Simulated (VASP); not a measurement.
These are r2SCAN meta-GGA, VASP's PBE PAW potentials (set 64) (plane waves; VASP) values and carry that method's errors.

VASP ran on this input.

**INCAR**
```
SYSTEM = AlB2
PREC = Accurate
ENCUT = 600
EDIFF = 1E-7
NELM = 100
ALGO = Normal
LREAL = .FALSE.
LASPH = .TRUE.
ISMEAR = 1
SIGMA = 0.1
METAGGA = R2SCAN
LMIXTAU = .TRUE.
LWAVE = .FALSE.
LCHARG = .FALSE.
ISIF = 3
IBRION = 2
NSW = 40
EDIFFG = -0.01
PSTRESS = 20
```

### POSCAR
```
AlB2
1.0
  1.4929600795  -2.5858822489   0.0000000000
  1.4929600795   2.5858822489   0.0000000000
  0.0000000000   0.0000000000   3.2441202253
Al B
1 2
direct
  1.0000000000   1.0000000000   1.0000000000
  0.3333330000   0.6666670000   0.5000000000
  0.6666670000   0.3333330000   0.5000000000
```

KPOINTS:
```
K-points
0
G
 12 12 10
0 0 0
```

POTCAR, in this order: Al B (PBE.64 set). Program: vasp_std.

The resulting files:

**OSZICAR**
```
       N       E                     dE             d eps       ncg     rms          rms(c)
DAV:   1     0.510497550409E+01    0.51050E+01   -0.43723E+03  1848   0.102E+03
DAV:   2    -0.238001169349E+02   -0.28905E+02   -0.27638E+02  2640   0.141E+02
DAV:   3    -0.241233156038E+02   -0.32320E+00   -0.32190E+00  2480   0.181E+01
DAV:   4    -0.241240292182E+02   -0.71361E-03   -0.71361E-03  2832   0.773E-01
DAV:   5    -0.241240297349E+02   -0.51671E-06   -0.51613E-06  2528   0.155E-02    0.622E+00
DAV:   6    -0.216647650840E+02    0.24593E+01   -0.33000E+00  2056   0.132E+01    0.322E+00
DAV:   7    -0.214984084081E+02    0.16636E+00   -0.61519E-01  2512   0.590E+00    0.101E+00
DAV:   8    -0.214905054551E+02    0.79030E-02   -0.21683E-01  2112   0.503E+00    0.563E-01
DAV:   9    -0.215721624040E+02   -0.81657E-01   -0.51880E-02  1968   0.236E+00    0.244E-01
DAV:  10    -0.215742804056E+02   -0.21180E-02   -0.13197E-02  2120   0.132E+00    0.141E-01
DAV:  11    -0.215733575303E+02    0.92288E-03   -0.21219E-03  2016   0.593E-01    0.447E-02
DAV:  12    -0.215732110483E+02    0.14648E-03   -0.47928E-04  2080   0.292E-01    0.913E-03
DAV:  13    -0.215731193169E+02    0.91731E-04   -0.61627E-05  2264   0.108E-01    0.387E-03
DAV:  14    -0.215731267908E+02   -0.74739E-05   -0.59200E-06  2424   0.323E-02    0.215E-03
DAV:  15    -0.215731247629E+02    0.20279E-05   -0.15351E-06  2176   0.169E-02    0.122E-03
DAV:  16    -0.215731255912E+02   -0.82824E-06   -0.26176E-07  2008   0.792E-03    0.360E-04
DAV:  17    -0.215731251599E+02    0.43128E-06   -0.65716E-08  1200   0.359E-03    0.179E-04
DAV:  18    -0.215731253729E+02   -0.21303E-06   -0.22422E-08  1080   0.163E-03    0.103E-04
DAV:  19    -0.215731253071E+02    0.65778E-07   -0.34422E-09  1040   0.725E-04
   1 F= -.21260443E+02 E0= -.21260482E+02  d E =-.212604E+02
```

File OUTCAR:
```
------------------------ aborting loop because EDIFF is reached ----------------------------------------
  FORCE on cell =-STRESS in cart. coord.  units (eV):
  Direction    XX          YY          ZZ          XY          YZ          ZX
  --------------------------------------------------------------------------------------
  Total        0.2857018      0.2857017      0.3196145      0.0000000     -0.0000000      0.0000000
  in kB       18.2742583     18.2742517     20.4434047      0.0000000     -0.0000000      0.0000000
  external PRESSURE =      -1.0026951 kB  Pullay stress =      20.0000000 kB
  volume of cell :       25.05
      direct lattice vectors                 reciprocal lattice vectors
     1.492960079 -2.585882249  0.000000000     0.334905137 -0.193357606  0.000000000
     1.492960079  2.585882249  0.000000000     0.334905137  0.193357606  0.000000000
     0.000000000  0.000000000  3.244120225     0.000000000  0.000000000  0.308249982
 POSITION                                       TOTAL-FORCE (eV/Angst)
 -----------------------------------------------------------------------------------
      0.00000      0.00000      0.00000        -0.000000      0.000000      0.000000
      1.49296      0.86196      1.62206        -0.000000      0.000000      0.000000
      1.49296     -0.86196      1.62206         0.000000     -0.000000      0.000000
 -----------------------------------------------------------------------------------
    total drift:                                0.000000     -0.000000      0.000000
  FREE ENERGIE OF THE ION-ELECTRON SYSTEM (eV)
  ---------------------------------------------------
  free  energy   TOTEN  =       -21.5731253071 eV

  energy  without entropy=      -21.5732435476  energy(sigma->0) =      -21.57316472
  enthalpy is  TOTEN    =       -21.2604430131 eV   P V=        0.3126822941

 reached required accuracy - stopping structural energy minimisation
```
(Selected blocks of OUTCAR.)

**OUTCAR**
```
 val. band max:       10.5248340787   @ k =   0.2500   0.2500   0.5000

 cond. band min:      10.5478776583   @ k =   0.1667   0.1667   0.4000


 Fermi energy:        10.5258089474

 k-point     1 :       0.0000    0.0000    0.0000
  band No.  band energies     occupation
      1      -6.5985      2.00000
      2       4.8141      2.00000
      3       8.6615      2.00000
      4       8.6615      2.00000
      5       9.8217      2.00000
      6      13.9433      0.00000
      7      13.9433      0.00000
      8      17.7871      0.00000

 k-point     2 :       0.0833    0.0000    0.0000
  band No.  band energies     occupation
      1      -6.4593      2.00000
      2       4.9558      2.00000
      3       7.8554      2.00000
      4       8.2397      2.00000
      5       9.9302      2.00000
      6      13.9160      0.00000
      7      14.6405      0.00000
      8      18.0373      0.00000

 k-point     3 :       0.1667    0.0000    0.0000
  band No.  band energies     occupation
      1      -6.0426      2.00000
      2       5.3790      2.00000
      3       6.0496      2.00000
      4       7.3858      2.00000
      5      10.2762      2.00236
      6      13.6254      0.00000
      7      16.3047      0.00000
      8      18.5263      0.00000

 k-point     4 :       0.2500    0.0000    0.0000
  band No.  band energies     occupation
      1      -5.3519      2.00000
      2       3.9697      2.00000
      3       6.0756      2.00000
      4       6.5489      2.00000
      5      10.8235     -0.00021
      6      13.2088      0.00000
      7      16.4802      0.00000
      8      18.2901      0.00000

 k-point     5 :       0.3333    0.0000    0.0000
  band No.  band energies     occupation
      1      -4.3933      2.00000
      2       1.9191      2.00000
      3       5.8989      2.00000
      4       7.0210      2.00000
      5      11.4356     -0.00000
      6      12.9926      0.00000
      7      14.3703      0.00000
...
```

The compound is AlB2 in the AlB2 type structure. It was relaxed first under an external pressure of 2 GPa. The electron count is odd and the run is not spin-polarised, which forces a metal.
